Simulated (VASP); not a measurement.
Wanted: the native input for a VASP 6.6.1 run.

```yaml
Task: relaxation of cell and atoms
Functional: LDA
Potentials_or_basis: VASP PAW LDA potentials, release 64 (Ce, Te)
Cutoff: 600 eV
k_mesh: 8 × 8 × 8
Occupations: gaussian, width 0.02 eV
Spin: no spin polarisation
Dipole_correction: no
Further_INCAR_settings: ALGO = Normal; EDIFF = 1e-06; IBRION = 2; EDIFFG = -0.005; NSW = 100; ISIF = 3
```

The structure of CeTe2 (fluorite type (invented)) lies in POSCAR:

```
CeTe2
1.0
    0.0000000000      3.6987400000      3.6987400000
    3.6987400000      0.0000000000      3.6987400000
    3.6987400000      3.6987400000      0.0000000000
Ce Te
1 2
Direct
    0.0000000000      0.0000000000      0.0000000000
    0.2500000000      0.2500000000      0.2500000000
    0.7500000000      0.7500000000      0.7500000000
```

One way to write it, as run:

INCAR

```
ALGO = Normal
EDIFF = 1E-6
EDIFFG = -0.005
ENCUT = 600
IBRION = 2
ISIF = 3
ISMEAR = 0
LASPH = True
LCHARG = False
LREAL = False
LWAVE = False
NELM = 80
NSW = 100
PREC = Accurate
SIGMA = 0.02
```

KPOINTS

```
k-points
0
Gamma
  8 8 8
```

Potentials or basis: VASP PAW LDA potentials, release 64 (Ce, Te).

Launch:

```console
$ cat potpaw_LDA.64/Ce/POTCAR potpaw_LDA.64/Te/POTCAR > POTCAR
$ mpirun -np 1 vasp_std > vasp.out
```

It gave:

| Quantity | Value |
| --- | --- |
| Relaxed volume | 32.18 Å³/atom |
| Relaxed cell | a = 5.149 Å, b = 5.149 Å, c = 5.149 Å, α = 60.00°, β = 60.00°, γ = 60.00° |
| Space group after relaxing (to 0.05 Å) | Fm-3m (No. 225) |
| Energy gained by relaxing | 12.2 meV/atom |
| Ionic steps | 15 |
| Pressure after relaxing | 0.0 GPa |
| Band gap on the k mesh | 0.45 eV, indirect (the least direct gap lies 1.1 meV higher) |

Caveat: spin-orbit coupling is left out, which moves the levels of the heavy elements; without U or exact exchange the f levels are misplaced, which can shift volumes.

It took 6.5 min on 1 thread of Intel(R) Xeon(R) 6975P-C (Granite Rapids) (shared host), peak memory 0.3 GiB.
